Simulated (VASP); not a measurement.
# TePd (F-43m) in VASP: notebook, part 2 of 2

VASP 6.6.1.

### 3 Single point, PBEsol, collinear spin

This run uses another cell than the first one, of 26.31 Å³/atom.

Contents of INCAR:

```
PREC     = Accurate       # precision mode
ENCUT    = 500            # plane-wave cutoff, eV
EDIFF    = 1E-6           # SCF threshold, eV
ISMEAR   = -1             # smearing method
SIGMA    = 0.1            # smearing width, eV
LREAL    = False          # projectors in reciprocal space
LASPH    = True           # aspherical terms in the spheres
NELM     = 200            # most SCF steps
ALGO     = Normal         # electronic algorithm
ISIF     = 2              # what is computed and relaxed
LWAVE    = False          # write WAVECAR
LCHARG   = False          # write CHGCAR
ISPIN    = 2              # spin polarisation
MAGMOM   = 2 3            # initial moments
LORBIT   = 11             # projections on sites
LMAXMIX  = 4              # l up to which the mixer works
GGA      = PS             # functional
NBANDS   = 19             # bands
GGA_COMPAT= False
```

Contents of KPOINTS:

```
regular mesh
0
Gamma
  5 5 5
```

Contents of POSCAR:

```
TePd
1.0
    0.0000000000      2.9741718501      2.9741718501
    2.9741718501      0.0000000000      2.9741718501
    2.9741718501      2.9741718501      0.0000000000
Pd Te
1 1
Direct
    0.0000000000      0.0000000000      0.0000000000
    0.2500000000      0.2500000000      0.2500000000
```

Potentials or basis: VASP PAW PBE potentials, release 64 (Pd, Te).

Run with:

```sh
$ cat potpaw_PBE.64/Pd/POTCAR potpaw_PBE.64/Te/POTCAR > POTCAR
$ mpirun -np 1 vasp_std > vasp.out
```

Run time: 18 s. Hardware: 1 thread of Intel Xeon 8481C, shared host; peak memory 0.2 GiB.

The run converged. Its results:

| Quantity | Value |
| --- | --- |
| Free energy | -9.7152 eV |
| Pressure | -0.1 GPa |
| Band gap on the k mesh | zero (filled and empty bands overlap) |
| Net moment | 0.00 μB per cell |
| Valence electrons inside the program's atomic spheres | Pd 9.55; Te 3.35 |

Levels at points of the mesh, in eV from the Fermi level:
Spin up:
```tsv
k point	band 4	band 5	band 6	band 7	band 8	band 9	band 10	band 11
(0.00, 0.00, 0.00)	-4.60	-2.85	-2.85	2.30	2.30	2.30	2.86	6.08
```
Spin down:
| k point | band 5 | band 6 | band 7 | band 8 | band 9 | band 10 |
| --- | --- | --- | --- | --- | --- | --- |
| (0.00, 0.00, 0.00) | -2.85 | -2.85 | 2.30 | 2.30 | 2.30 | 2.86 |

Caveat: the k points lie up to 0.37 Å⁻¹ apart, too coarse for converged energies and pressures of a metal; the PAW data sets were made with another functional, which shifts forces and pressure a little; spin-orbit coupling is left out, which moves the levels of the heavy elements.

### 4 Relaxation of cell and atoms, PBEsol, collinear spin

Contents of INCAR:

```
SYSTEM = TePd
PREC = Accurate ; ENCUT = 500
EDIFF = 1E-7 ; ISMEAR = -1
SIGMA = 0.1 ; LREAL = .FALSE.
LASPH = .TRUE. ; NELM = 200
ALGO = Normal ; ISIF = 3
LWAVE = .FALSE. ; LCHARG = .FALSE.
ISPIN = 2 ; MAGMOM = 2 3
LORBIT = 11 ; LMAXMIX = 4
GGA = PS ; IBRION = 2
NSW = 60 ; EDIFFG = -0.01
GGA_COMPAT = .FALSE. ; NELMIN = 4
```

Contents of KPOINTS:

```
regular mesh
0
G
  5 5 5
  0 0 0
```

Contents of POSCAR:

```
TePd
1.0
    0.0000000000      3.0112392700      3.0112392700
    3.0112392700      0.0000000000      3.0112392700
    3.0112392700      3.0112392700      0.0000000000
Pd Te
1 1
Direct
    0.0000000000      0.0000000000      0.0000000000
    0.2500000000      0.2500000000      0.2500000000
```

Potentials or basis: VASP PAW PBE potentials, release 64 (Pd, Te).

Run with:

```sh
$ cat potpaw_PBE.64/Pd/POTCAR potpaw_PBE.64/Te/POTCAR > POTCAR
$ mpirun -np 1 vasp_std > vasp.out
```

OUTCAR:

```text
SYSTEM = TePd
   PREC = Accurate
   ENCUT = 500
   EDIFF = 1E-7
   ISMEAR = -1
   LREAL = .FALSE.
   LASPH = .TRUE.
   NELM = 200
   ISIF = 3
   ISPIN = 2
   LORBIT = 11
   GGA = PS
   IBRION = 2
   NSW = 60
   EDIFFG = -0.01
   NELMIN = 4

 ion  position               nearest neighbor table
   1  0.000  0.000  0.000-   2 2.61   2 2.61   2 2.61   2 2.61
   2  0.250  0.250  0.250-   1 2.61   1 2.61   1 2.61   1 2.61

  LATTYP: Found a face centered cubic cell.
 ALAT       =     6.0224785400

  Lattice vectors:

 A1 = (   0.0000000000,   3.0112392700,   3.0112392700)
 A2 = (   3.0112392700,   0.0000000000,   3.0112392700)
 A3 = (   3.0112392700,   3.0112392700,   0.0000000000)

Analysis of symmetry for initial positions (statically):
=====================================================================
 Subroutine PRICEL returns:
 Original cell was already a primitive cell.

 Routine SETGRP: Setting up the symmetry group for a
 face centered cubic supercell.

 Subroutine GETGRP returns: Found 24 space group operations
 (whereof 24 operations were pure point group operations)
 out of a pool of 48 trial point group operations.

The static configuration has the point symmetry T_d .

Analysis of symmetry for dynamics (positions and initial velocities):
=====================================================================
[... 165 lines left out ...]
 fundamental gap:      0.0712132595
 Fermi energy:         5.5364410814

 spin component 1

 k-point     1 :       0.0000    0.0000    0.0000
  band No.  band energies     occupation
      1      -6.6457      1.00000
      2       1.1476      1.00000
      3       1.1476      1.00000
      4       1.1476      1.00000
      5       2.8375      1.00000
      6       2.8375      1.00000
      7       7.7013      0.00000
      8       7.7013      0.00000
      9       7.7013      0.00000
     10       8.2718      0.00000
     11      11.5888      0.00000
[... 422 lines left out ...]
 number of electron      15.9999998 magnetization      -0.0000034

 number of electron      15.9999998 magnetization       0.0000013

 Free energy of the ion-electron system (eV)
  ---------------------------------------------------
  ext. energy  EPLUGINS =         0.00000000
  ---------------------------------------------------
  free energy    TOTEN  =        -9.71541759 eV

  energy without entropy =       -9.64712317  energy(sigma->0) =       -9.68127038

 E-fermi :   6.0058     XC(G=0): -10.0109

 val. band max:        5.6157023424   @ k =  -0.2000   0.2000   0.0000
 cond. band min:       6.0186035273   @ k =   0.2000   0.0000   0.0000
 fundamental gap:      0.4029011849
 Fermi energy:         6.0057962228

 spin component 1

 k-point     1 :       0.0000    0.0000    0.0000
  band No.  band energies     occupation
      1      -6.3930      1.00000
      2       1.4020      1.00000
      3       1.4020      1.00000
      4       1.4020      1.00000
      5       3.1481      1.00000
      6       3.1481      1.00000
      7       8.3042      0.00000
      8       8.3042      0.00000
      9       8.3042      0.00000
     10       8.8733      0.00000
     11      12.0854      0.00000
[... 376 lines left out ...]
  FREE ENERGIE OF THE ION-ELECTRON SYSTEM (eV)
  ---------------------------------------------------
  free  energy   TOTEN  =        -9.7154175944 eV

  energy  without entropy=       -9.6471231682  energy(sigma->0) =       -9.68127038

 reached required accuracy - stopping structural energy minimisation

 total charge

# of ion       s       p       d       tot
------------------------------------------
    1        0.493   0.476   8.586   9.556
    2        1.366   1.900   0.089   3.355
--------------------------------------------------
tot          1.860   2.377   8.675  12.911

 magnetization (x)

# of ion       s       p       d       tot
------------------------------------------
    1        0.000  -0.000  -0.000  -0.000
    2       -0.000  -0.000   0.000  -0.000
--------------------------------------------------
tot         -0.000  -0.000  -0.000  -0.000
```

OSZICAR:

```text
N       E                     dE             d eps       ncg     rms          rms(c)
DAV:   1     0.733196915914E+02    0.73320E+02   -0.64874E+03   600   0.844E+02
[... 30 lines left out ...]
DAV:   3    -0.971920617275E+01    0.30018E-01   -0.84806E-02   628   0.311E+00    0.531E-01
DAV:   4    -0.971541495595E+01    0.37912E-02   -0.12909E-02   656   0.638E-01    0.240E-01
DAV:   5    -0.971539879357E+01    0.16162E-04   -0.43319E-04   712   0.161E-01    0.225E-01
DAV:   6    -0.971542107616E+01   -0.22283E-04   -0.14649E-04   705   0.937E-02    0.232E-02
DAV:   7    -0.971541704212E+01    0.40340E-05   -0.13535E-05   686   0.329E-02    0.110E-02
DAV:   8    -0.971541760604E+01   -0.56393E-06   -0.18151E-06   698   0.820E-03    0.463E-03
DAV:   9    -0.971541759440E+01    0.11647E-07   -0.50447E-08   426   0.142E-03
   3 F= -.97154176E+01 E0= -.96812704E+01  d E =-.184131E-01  mag=    -0.0000
```

Wall time 32 s (1 thread of Intel Xeon 8481C, shared host); peak memory 0.21 GiB.

Results:

| Property | Result |
| --- | --- |
| Free energy | -9.7154 eV |
| Relaxed volume | 26.28 Å³/atom |
| Relaxed cell | a = 4.205 Å, b = 4.205 Å, c = 4.205 Å, α = 60.00°, β = 60.00°, γ = 60.00° |
| Space group after relaxing (to 0.1 Å) | F-43m (No. 216) |
| Energy gained by relaxing | 9.2 meV/atom |
| Ionic steps | 3 |
| Pressure after relaxing | 0.0 GPa |
| Band gap on the k mesh | zero (filled and empty bands overlap) |
| Net moment | 0.00 μB per cell |
| Valence electrons inside the program's atomic spheres | Pd 9.56; Te 3.35 |

The path:
```csv
step,energy change (eV),largest force (eV/Å),pressure (GPa),volume (Å³)
1,0.0000,0.0000,-2.77,54.61
2,-0.0054,0.0000,2.69,50.96
3,-0.0184,0.0000,-0.01,52.57
```

Final structure:
```yaml
crystal:
  lattice:
    - [0.00000, 2.97327, 2.97327]
    - [2.97327, 0.00000, 2.97327]
    - [2.97327, 2.97327, 0.00000]
  atoms:
    - { symbol: Pd, position: [0.00000, 0.00000, 0.00000] }
    - { symbol: Te, position: [0.25000, 0.25000, 0.25000] }
```

Caveat: the k points lie up to 0.37 Å⁻¹ apart in the final cell, too coarse for converged energies and pressures of a metal; the PAW data sets were made with another functional, which shifts forces and pressure a little; spin-orbit coupling is left out, which moves the levels of the heavy elements.

### 5 The runs side by side

```tsv
task	level	spin	U	cell	gap on the mesh (eV)	pressure (GPa)	moment (μB)	relaxed volume (Å³/atom)
relaxation of cell and atoms	PBEsol+U	off	Pd d U = 8.0 eV	relaxed from a = 4.259 Å, angles 60.0°, 2 atoms	none	0.0	-	23.39
single point	PBEsol	collinear	-	a = 4.206 Å, angles 60.0°, 2 atoms	none	-0.1	0.00	-
relaxation of cell and atoms	PBEsol	collinear	-	relaxed from a = 4.259 Å, angles 60.0°, 2 atoms	none	0.0	0.00	26.28
```

Alike in all rows: potentials or basis VASP PAW PBE potentials, release 64 (Pd, Te); k mesh 5 × 5 × 5; cutoff (eV) 500; smearing fermi-dirac 0.1 eV.

Caveats: all runs use coarse meshes; the PAW data sets were made with another functional, which shifts forces and pressure a little; spin-orbit coupling is left out, which moves the levels of the heavy elements; U without spin polarisation on a metal has little footing (at least some runs); the U is typed as a test and isn't derived for this compound (at least some runs).

Absolute energies hang on the potentials; compare differences alone.

The gap in the log of VASP goes by the Fermi energy; the results here count the filled bands.